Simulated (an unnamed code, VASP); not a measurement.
**Cross-check of AlAs between VASP and the unnamed code**

One calculation is typed for both programs; each brings its own data sets. How far apart do they land? The cell is generated by rule, not measured, and may not be a known phase. Of the first pair: The structure shown is the start of the unnamed-code relaxation below; VASP solves that cell, so the two are compared at the walk's first step.

Program: the unnamed code. Level of theory: plane waves, with VASP 6.6.1 beside it; PBEsol. Results are calculated unless marked as measured.

**1. Starting point**

It takes space group R3m (No. 160, trigonal). Conventional cell: a = 3.896 Å, b = 3.896 Å, c = 10.192 Å, α = 90.00°, β = 90.00°, γ = 120.00°. Nearest to Al lie 4 As at 2.40 to 2.55 Å. Nearest to As lie 4 Al at 2.40 to 2.55 Å. Farther neighbours are not listed.

**2. The unnamed code: relaxation, PBEsol**

The unnamed code runs on its default PAW (the set named soft_2) files.

The two programs are compared at the cell with which this relaxation starts, whose forces are those of its first step.

Input file input.yaml:

```yaml
crystal:
  lattice:
    - [3.896, 0.0, 0.0]
    - [-1.948, 3.3740349731, 0.0]
    - [0.0, 0.0, 10.19165849]
  atoms:
    - { symbol: Al, position: [0.0, 0.0, 0.0] }
    - { symbol: As, position: [0.0, 0.0, 0.25] }
    - { symbol: Al, position: [0.3333333333, 0.6666666667, 0.3333333333] }
    - { symbol: As, position: [0.3333333333, 0.6666666667, 0.5833333333] }
    - { symbol: Al, position: [0.6666666667, 0.3333333333, 0.6666666667] }
    - { symbol: As, position: [0.6666666667, 0.3333333333, 0.9166666667] }
kpoints:
  mp_grid: { grid: [8, 8, 4] }
scf:
  occupations: { method: fixed }
  max_iter: 120
hamiltonian:
  xc: pbesol
output: {}
relax:
  f_tol: 0.01
  max_steps: 40
  cell: { fix: [a, b, angles] }
```

Command:

```console
dft run input.yaml --threads 4 --pin off --max-ram 10240MiB --backend cpu --events-out ev --progress --plain --runs-dir out
```

Numbers of over 12 decimals in the logs are rounded to 6 here.

Output:

```text
Engine: dft, x86_64-unknown-linux-gnu
Pseudopotentials: kind: paw
Pseudopotential: Al, paw, valence charge 3, recommended cutoff 420 eV (normal), Al.paw
Pseudopotential: As, paw, valence charge 15, recommended cutoff 420 eV (normal), As.paw
Functional definition: PBEsol
  exchange = pbesol_x
  correlation = pbesol_c
Crystal: 6 atoms, lattice volume = 133.972 Å³
Basis set: ecut = 420 eV, 2639 PW (Γ), exchange–correlation on 54×54×144 points (8 copies of the dense FFT grid, shifted against one another)
Bands: 33, of which v1, the nominal top of the filled ones, is band 27 counted from 1 (26 counted from 0)
Symmetry: 18 space group operations
Space group: R3m (ITA 160), of the structure as read, at distance tolerance 5.1e-5 Å
k-points: 35 of 256 (time reversal used)
Non-local potential: Al, projectors of the file, l = 0: 2, l = 1: 2, l = 2: 1
Non-local potential: As, projectors of the file, l = 0: 2, l = 1: 2, l = 2: 3, l = 3: 1
PAW form: soft (Blöchl's): semilocal exchange-correlation on the pseudo side does not see the compensation charge
PAW frozen core: Al, regenerated for the run's functional, and the local potential with it (the file was generated under x = pbe(κ = 0.804, μ = 0.219515), c = pbe(β = 0.066725))
PAW frozen core: As, regenerated for the run's functional, and the local potential with it (the file was generated under x = pbe(κ = 0.804, μ = 0.219515), c = pbe(β = 0.066725))
PAW one-centre angular grid: Al, 110 points (default); XC on 64 Gauss nodes
PAW one-centre angular grid: As, 590 points (default); XC on 64 Gauss nodes
Initial density: superposition of atomic densities (neutral atoms: chi_scale 0, normalization atom), corrected by the library's trained network
Initial wavefunctions: pseudopotential atomic-orbital guess
Functional: x = pbesol(κ = 0.804, μ = 0.123457), c = pbesol(β = 0.046)
SCF iter   1: F=—  HF=-16015.133851 eV  |F-HF|=—  |Δ(HF+E_count)|=         —  Δρ=2.57e-3  dr2=1.51e-2  ethr=1.77e-3  ⟨swp⟩=4.8  Hψ=4198  notcnv=0  defer=105
preconditioner: auto → Resta (q_TF=auto, 2.345 Å⁻¹)  ε∞=4.5  [insulator: Δε(μ)=1.112 eV  Ē_g=8.410 eV  n_scr=36 (ndim 8)  ℏωp=15.7 eV  f_vac=0.004  ε∞_Penn≈4.5]
SCF iter   2: F=—  HF=-16015.129767 eV  |F-HF|=—  |Δ(HF+E_count)|=   4.08e-3  Δρ=1.50e-3  dr2=4.93e-3  ethr=2.80e-5  ⟨swp⟩=3.0  Hψ=2447  notcnv=0  defer=134
SCF iter   3: F=—  HF=-16015.129097 eV  |F-HF|=—  |Δ(HF+E_count)|=   6.70e-4  Δρ=4.15e-4  dr2=4.47e-4  ethr=9.12e-6  ⟨swp⟩=2.8  Hψ=1539  notcnv=0  defer=99
automatic band count: iteration 3 solves 32 bands in place of 33: the levels show a gap, and the empty bands left out lie too high to hold charge; the band table lists the bands solved (type scf.n_extra_bands for more)
SCF iter   4: F=—  HF=-16015.129100 eV  |F-HF|=—  |Δ(HF+E_count)|=   3.16e-6  Δρ=1.29e-4  dr2=2.61e-5  ethr=8.27e-7  ⟨swp⟩=2.1  Hψ=2020  notcnv=0  defer=97
SCF iter   5: F=—  HF=-16015.129074 eV  |F-HF|=—  |Δ(HF+E_count)|=   2.61e-5  Δρ=2.70e-5  dr2=9.24e-7  ethr=4.84e-8  ⟨swp⟩=2.0  Hψ=2040  notcnv=0  defer=29
SCF iter   6: F=-16015.129074 eV  HF=-16015.129074 eV  |F-HF|=5.17e-8  |Δ(HF+E_count)|=   3.27e-7  Δρ=5.71e-6  dr2=2.97e-8  ethr=1.85e-10  ⟨swp⟩=5.0  Hψ=4216  notcnv=0
SCF 1 converged in 6 iterations: F = -16015.129074 eV  dr2 = 2.97e-8
  greatest PAW one-centre occupation: 0.999 electrons in one spin orbital (limit 2), on the As atom at site 5 (counted from 0), in its partial waves of l = 2
relax step   1: F+E_penalty+E_count = -16015.12907375 eV  Δ(F+E_penalty+E_count) = +0.000e0 eV  max|allowed force component| = 5.289e-1 eV/Å  Δτ_max = 0.0000 Å  P = +2.182 GPa  Ω = 133.972 Å³  fix = [a, b, alpha, beta, gamma]  reactions: a +5.419, b +5.419 GPa  (6 SCF iters, dr2 threshold 1.00e-7 eV, accepted)
[...]
relax step   2: F+E_penalty+E_count = -16015.20670919 eV  Δ(F+E_penalty+E_count) = -7.764e-2 eV  max|allowed force component| = 1.065e-1 eV/Å  Δτ_max = 0.0180 Å  P = +3.549 GPa  Ω = 131.088 Å³  energy of the carried Pulay correction = +5.207e-4 eV  fix = [a, b, alpha, beta, gamma]  reactions: a +5.353, b +5.353 GPa  (6 SCF iters, dr2 threshold 6.00e-7 eV, accepted)
[...]
relax step   3: F+E_penalty+E_count = -16015.20848603 eV  Δ(F+E_penalty+E_count) = -1.777e-3 eV  max|allowed force component| = 2.580e-2 eV/Å  Δτ_max = 0.0080 Å  P = +3.287 GPa  Ω = 131.388 Å³  energy of the carried Pulay correction = +4.660e-4 eV  fix = [a, b, alpha, beta, gamma]  reactions: a +4.939, b +4.939 GPa  (4 SCF iters, dr2 threshold 6.00e-7 eV, accepted)
[...]
relax step   4: F+E_penalty+E_count = -16015.20862579 eV  Δ(F+E_penalty+E_count) = -1.398e-4 eV  max|allowed force component| = 1.184e-4 eV/Å  Δτ_max = 0.0016 Å  P = +3.349 GPa  Ω = 131.312 Å³  energy of the carried Pulay correction = +4.799e-4 eV  fix = [a, b, alpha, beta, gamma]  reactions: a +5.026, b +5.026 GPa  (4 SCF iters, dr2 threshold 4.16e-8 eV, accepted)
[...]
relax step   5: F+E_penalty+E_count = -16015.20824542 eV  Δ(F+E_penalty+E_count) = +3.804e-4 eV  max|allowed force component| = 1.326e-4 eV/Å  Δτ_max = 0.0000 Å  P = +3.345 GPa  Ω = 131.312 Å³  fix = [a, b, alpha, beta, gamma]  reactions: a +5.024, b +5.024 GPa  stress off target by 1.34e-2 GPa on what of the cell is left free  SCF on the basis re-selected at this cell (its energy is not comparable with the rows above)  (5 SCF iters)
basis re-selected at this cell: Δ(F+E_penalty+E_count) = +3.804e-4 eV, ΔP = -0.005 GPa vs the last step (what re-selecting the basis moved, of the pressure what is left beyond the Pulay correction that the steps carried, after the strain that the cell walked since its last selection, with what the two solves' SCF thresholds leave and, on support functions, any second-order correction that the steps lacked; it is no m [...]
SCF converged after 5 iterations
Free energy (F): -16015.208245 eV
Harris-Foulkes:  -16015.208245 eV  (|F-HF|=5.46e-12)
Internal energy: -16015.208245 eV  (E = F + TS)
E sigma→0 (E₀):  -16015.208245 eV
Fermi energy:    6.824233 eV
--- Per-component energies (eV) ---
  E_band       = -786.093414
  E_kinetic    = 383.397060
  E_local      = -6266.306673  (includes V_loc(G=0)·N_el)
  E_nonlocal   = -1972.532659
  E_hartree    = 3358.220302
  E_xc         = -355.577130
  E_vxc        = -327.097762  (∫ρ·V_xc dr)
  E_paw        = -6744.830162  (= ΣΔE_a)
  E_vpaw       = 680.006177  (= ΣTr[D̂ρ^β])
  E_aug_tail   = 0.000015  (compensation charges beyond the density's cutoff)
  E_ewald      = -4420.535702
  E_core_change = 2.956703  (= ΣΔE_core)
  E_smearing   = -0.000000  (= −TS)
  E_closure    = 0.000000  (closes the sum)
  Σ components = -16015.208245   (vs F -16015.208245, Δ=0.00e0)
--- Forces (eV/Å), atoms counted from 1 ---
  atom   1  Al    -0.00000000    -0.00000000     0.00013331
  atom   2  As     0.00000000     0.00000000    -0.00013197
  atom   3  Al    -0.00000000    -0.00000000     0.00013331
  atom   4  As     0.00000000     0.00000000    -0.00013197
  atom   5  Al     0.00000000    -0.00000000     0.00013331
  atom   6  As     0.00000000     0.00000000    -0.00013197
  max |Σ_I F_I| component: 4.03e-6 eV/Å
--- Stress (GPa, compression-positive) ---
        5.023664      -0.000000       0.000000
       -0.000000       5.023664       0.000000
        0.000000       0.000000      -0.013393
  P = ⅓ Tr σ = 3.3446 GPa (33.446 kbar)
--- Relaxed structure (4 steps of the walk, 4 accepted, 1 SCFs on fresh bases) ---
  F+E_penalty+E_count = -16015.20824542 eV   max|allowed force component| = 1.326e-4 eV/Å   (the final SCF, on the basis selected at the relaxed cell)
  cell:  # Å, volume = 131.3120 Å³
    - [3.896000, 0, 0]
    - [-1.948000, 3.374035, 0]
    - [0, 0, 9.989318]
  atoms:
    - { symbol: Al, position: [-4.632918872218677e-19, 0, 0.00239282] }
    - { symbol: As, position: [4.632918872218677e-19, 0, 0.247607] }
    - { symbol: Al, position: [0.333333, 0.666667, 0.335726] }
    - { symbol: As, position: [0.333333, 0.666667, 0.580941] }
    - { symbol: Al, position: [0.666667, 0.333333, 0.669059] }
    - { symbol: As, position: [0.666667, 0.333333, 0.914274] }
```

Run time: 3.9 s. Hardware: 4 threads of AMD EPYC 9R45 (Zen 5), shared host; peak memory 0.54 GiB.

In the SCF lines HF is the Harris–Foulkes energy and dr2 the Hartree energy of the density residual, in eV; the loop may stop once dr2 is under the threshold and the program's other checks hold. Hψ counts applications of the Hamiltonian.

**3. VASP: single point, PBEsol, start cell, pair 1**

The same cell, functional and mesh now go to VASP, with its own data sets.

Lines of VASP's logs that name or quote its potential files are left out.

Input file INCAR:

```
SYSTEM = AlAs
PREC = Accurate
ENCUT = 400
EDIFF = 1E-06
NELM = 120
ISMEAR = 0
SIGMA = 0.01
LREAL = .FALSE.
ALGO = Normal
GGA = PS
NBANDS = 18
LORBIT = 11
LWAVE = .FALSE.
LCHARG = .FALSE.
ISIF = 2
LASPH = .TRUE.
GGA_COMPAT = .FALSE.
EFERMI = MIDGAP
KPAR = 2
```

Input file POSCAR:

```
AlAs
1.0
    3.8960000000      0.0000000000      0.0000000000
   -1.9480000000      3.3740350000      0.0000000000
    0.0000000000      0.0000000000     10.1916580000
Al As
3 3
Direct
    0.0000000000      0.0000000000      0.0000000000
    0.3333333333      0.6666666667      0.3333333333
    0.6666666667      0.3333333333      0.6666666667
    0.0000000000      0.0000000000      0.2500000491
    0.3333333333      0.6666666667      0.5833333824
    0.6666666667      0.3333333333      0.9166667157
```

Input file KPOINTS:

```
Automatic mesh
0
Gamma
8 8 4
0 0 0
```

Potentials, in the order of the species: Al and As (PBE family, release 64).

Command:

```console
mpirun -np 2 vasp_std
```

Output:

```text
[banner, memory and clock lines left out]
running    2 mpi-ranks, on    1 nodes
 distrk:  each k-point on    1 cores,    2 groups
 distr:  one band on    1 cores,    1 groups

 POSCAR found type information on POSCAR AlAs
 POSCAR found :  2 types and       6 ions
|                                                                             |
|               ----> ADVICE to this user running VASP <----                  |
|                                                                             |
|     You enforced a specific xc type in the INCAR file but a different       |
|     [... a line on the potential file left out ...]
|     I HOPE YOU KNOW WHAT YOU ARE DOING!                                     |
|                                                                             |

 LDA part: xc-table for (Slater+PW92), standard interpolation
 POSCAR, INCAR and KPOINTS ok, starting setup
 FFT: planning ... GRIDC
 FFT: planning ... GRID_SOFT
 FFT: planning ... GRID
 WAVECAR not read
 entering main loop
       N       E                     dE             d eps       ncg     rms          rms(c)
DAV:   1     0.586465581647E+02    0.58647E+02   -0.75702E+03  1260   0.843E+02
DAV:   2    -0.259920268508E+02   -0.84639E+02   -0.81933E+02  1670   0.142E+02
DAV:   3    -0.307937777275E+02   -0.48018E+01   -0.47883E+01  1594   0.358E+01
DAV:   4    -0.308451470693E+02   -0.51369E-01   -0.51349E-01  1694   0.426E+00
DAV:   5    -0.308460346976E+02   -0.88763E-03   -0.88760E-03  1852   0.541E-01    0.582E+00
DAV:   6    -0.301471201863E+02    0.69891E+00   -0.10312E+00  1392   0.398E+00    0.331E+00
DAV:   7    -0.299922949194E+02    0.15483E+00   -0.57044E-01  1550   0.304E+00    0.101E+00
DAV:   8    -0.299868863826E+02    0.54085E-02   -0.31096E-02  1404   0.880E-01    0.166E-01
DAV:   9    -0.299870878943E+02   -0.20151E-03   -0.11362E-03  1572   0.199E-01    0.640E-02
DAV:  10    -0.299871768168E+02   -0.88923E-04   -0.15649E-04  1594   0.682E-02    0.139E-02
DAV:  11    -0.299871826063E+02   -0.57895E-05   -0.15161E-05  1608   0.222E-02    0.846E-03
DAV:  12    -0.299871819915E+02    0.61481E-06   -0.19054E-06   986   0.699E-03
   1 F= -.29987182E+02 E0= -.29987182E+02  d E =0.000000E+00
```

(Continued in part 2 of 2.)

[Lines on the potential files, build, host, timing and source positions are cut from VASP's logs without a mark.]

[Logs are printed without paths, hosts, clocks, repeated set-up lines and the standing remarks that a program may print on its own settings, such as how far it seeks lower states.]

[Hosts, paths, dates, database ids (printed as entryN), source tags and the programs' standing remarks are cut or masked in the printed files.]

[VASP runs that did not converge can be left out without a line of their own.]
